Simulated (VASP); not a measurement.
Band gaps of Cs₂O (space group R-3m) from VASP (PAW), without and with spin-orbit coupling. Semilocal levels are at their own relaxed cell, hybrids and mBJ at PBE's; 0.00 means no gap at that level.  Unless said otherwise, spin-orbit coupling is left out, though it shifts the bands of the heavy elements here.

The cell of the PBEsol run:

```
CELL_PARAMETERS angstrom
      2.05983     1.18924     6.74324
     -2.05983     1.18924     6.74324
      0.00000    -2.37849     6.74324
ATOMIC_POSITIONS crystal
  Cs 0.25850 0.25850 0.25850
  Cs 0.74150 0.74150 0.74150
  O  0.00000 0.00000 0.00000
```

| level | gap without SOC (eV) | gap with SOC (eV) | shift (eV) |
|---|---|---|---|
| PBEsol | 1.02 | (withheld) | (withheld) |

Problem. Some entries are withheld; supply them.

Solution. 
- PBEsol, gap with SOC (eV): 1.01
- PBEsol, shift (eV): -0.01

Only levels that ran to the end are used. Left out are those held back, those with too coarse a band path, GW runs whose mesh misses a band edge, hybrids' fits of cells that aren't cubic and levels without matching references; a question may draw on a part of the rest.

The structure comes from a computed database's Cs2O entry (R-3m); how it stands against other phases isn't given here. It was relaxed first. Symmetry was kept, so distortions that lower it aren't found.
